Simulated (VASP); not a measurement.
Computed with LDA (Ceperley-Alder, Perdew-Zunger), VASP's LDA PAW potentials (set 64) (plane waves; VASP 6.6.1).

A VASP calculation is set up with these files.

File POSCAR:
```
GeF4
1.0
 -2.5608702528   2.5608702528   2.5608702528
  2.5608702528  -2.5608702528   2.5608702528
  2.5608702528   2.5608702528  -2.5608702528
Ge F
1 4
Direct
  0.0000000000   0.0000000000   0.0000000000
  0.0000000000   0.6170624118   0.0000000000
  0.3829375882   0.3829375882   0.3829375882
  0.6170624118   0.0000000000   0.0000000000
  0.0000000000   0.0000000000   0.6170624118
```

### INCAR
```
SYSTEM = GeF4
PREC = Accurate
ENCUT = 520
EDIFF = 1E-8
NELM = 100
ALGO = Normal
LREAL = .FALSE.
LASPH = .TRUE.
ISMEAR = 0
SIGMA = 0.01
LMAXMIX = 4
LWAVE = .FALSE.
LCHARG = .FALSE.
IBRION = 8
NSW = 1
LEPSILON = .TRUE.
```

### KPOINTS
```
kpoints
0
G
6 6 6
```

POTCAR, in this order: Ge_d F (LDA.64 set). Program: vasp_std.

The resulting files:

**OUTCAR**
```


 HEAD OF MICROSCOPIC STATIC DIELECTRIC TENSOR (INDEPENDENT PARTICLE, excluding Hartree and local field effects)
 ------------------------------------------------------
           2.319245    -0.000000     0.000000
          -0.000000     2.319245    -0.000000
           0.000000    -0.000000     2.319245
 ------------------------------------------------------

 MACROSCOPIC STATIC DIELECTRIC TENSOR (including local field effects in DFT)
 ------------------------------------------------------
           2.129561    -0.000000    -0.000000
          -0.000000     2.129561    -0.000000
          -0.000000    -0.000000     2.129561
 ------------------------------------------------------

 PIEZOELECTRIC TENSOR (including local field effects)  for field in x, y, z        (e  Angst)
          XX          YY          ZZ          XY          YZ          ZX
  --------------------------------------------------------------------------------
  x     0.00000    -0.00000     0.00000     0.00000    -0.39841     0.00000
  y     0.00000     0.00000    -0.00000     0.00000     0.00000    -0.39841
  z     0.00000     0.00000     0.00000    -0.39841     0.00000     0.00000

 PIEZOELECTRIC TENSOR (including local field effects)  for field in x, y, z        (C/m^2)
          XX          YY          ZZ          XY          YZ          ZX
  --------------------------------------------------------------------------------
  x     0.00000    -0.00000     0.00000     0.00000    -0.09502     0.00000
  y     0.00000     0.00000    -0.00000     0.00000     0.00000    -0.09502
  z     0.00000     0.00000     0.00000    -0.09502     0.00000     0.00000

 BORN EFFECTIVE CHARGES (including local field effects) (in |e|, cummulative output)
 ---------------------------------------------------------------------------------
 ion    1
    1     3.27403     0.00000    -0.00000
    2     0.00000     3.27403     0.00000
    3     0.00000     0.00000     3.27403
 ion    2
    1    -0.81851     0.21934    -0.21934
    2     0.21934    -0.81851     0.21934
    3    -0.21934     0.21934    -0.81851
 ion    3
    1    -0.81851    -0.21934    -0.21934
    2    -0.21934    -0.81851    -0.21934
    3    -0.21934    -0.21934    -0.81851
 ion    4
    1    -0.81851     0.21934     0.21934
    2     0.21934    -0.81851    -0.21934
    3     0.21934    -0.21934    -0.81851
 ion    5
    1    -0.81851    -0.21934     0.21934
    2    -0.21934    -0.81851     0.21934
    3     0.21934     0.21934    -0.81851

   1 f  =   22.206719 THz   139.528932 2PiTHz  740.736423 cm-1    91.839570 meV

   2 f  =   22.206719 THz   139.528932 2PiTHz  740.736423 cm-1    91.839570 meV

   3 f  =   22.206719 THz   139.528932 2PiTHz  740.736423 cm-1    91.839570 meV

   4 f  =   20.510814 THz   128.873244 2PiTHz  684.167105 cm-1    84.825872 meV

   5 f  =    6.819425 THz    42.847713 2PiTHz  227.471542 cm-1    28.202864 meV

   6 f  =    6.819425 THz    42.847713 2PiTHz  227.471542 cm-1    28.202864 meV

   7 f  =    6.819425 THz    42.847713 2PiTHz  227.471542 cm-1    28.202864 meV

   8 f  =    5.006919 THz    31.459399 2PiTHz  167.012838 cm-1    20.706944 meV

   9 f  =    5.006919 THz    31.459399 2PiTHz  167.012838 cm-1    20.706944 meV

  10 f  =    4.962773 THz    31.182022 2PiTHz  165.540288 cm-1    20.524371 meV

  11 f  =    4.962773 THz    31.182022 2PiTHz  165.540288 cm-1    20.524371 meV

  12 f  =    4.962773 THz    31.182022 2PiTHz  165.540288 cm-1    20.524371 meV

  13 f/i=    0.023647 THz     0.148575 2PiTHz    0.788762 cm-1     0.097794 meV

  14 f/i=    0.023647 THz     0.148575 2PiTHz    0.788762 cm-1     0.097794 meV

  15 f/i=    0.023647 THz     0.148575 2PiTHz    0.788762 cm-1     0.097794 meV

 MACROSCOPIC STATIC DIELECTRIC TENSOR IONIC CONTRIBUTION
 ------------------------------------------------------
           1.670481     0.000000     0.000000
           0.000000     1.670481     0.000000
           0.000000     0.000000     1.670481
 ------------------------------------------------------

 ELASTIC MODULI CONTR FROM IONIC RELAXATION (kBar)
 Direction    XX          YY          ZZ          XY          YZ          ZX
 --------------------------------------------------------------------------------
 XX       -1292.8268   -791.5796   -791.5796     -0.0000     -0.0000      0.0000
 YY        -791.5796  -1292.8268   -791.5796      0.0000     -0.0000      0.0000
 ZZ        -791.5796   -791.5796  -1292.8268     -0.0000     -0.0000      0.0000
 XY          -0.0000      0.0000      0.0000   -748.1953     -0.0000     -0.0000
 YZ          -0.0000      0.0000      0.0000      0.0000   -748.1953      0.0000
 ZX           0.0000      0.0000      0.0000     -0.0000      0.0000   -748.1953
 --------------------------------------------------------------------------------

 PIEZOELECTRIC TENSOR IONIC CONTR  for field in x, y, z        (C/m^2)
          XX          YY          ZZ          XY          YZ          ZX
  --------------------------------------------------------------------------------
  x     0.00000     0.00000     0.00000     0.00000     0.55603     0.00000
  y     0.00000     0.00000     0.00000    -0.00000    -0.00000     0.55603
  z     0.00000     0.00000     0.00000     0.55603     0.00000     0.00000
```
(Selected blocks of OUTCAR.)

The structure comes from a computed database's GeF4 entry (I-43m); how it stands against other phases isn't given here. It was relaxed first, which changed the volume by -10 %.
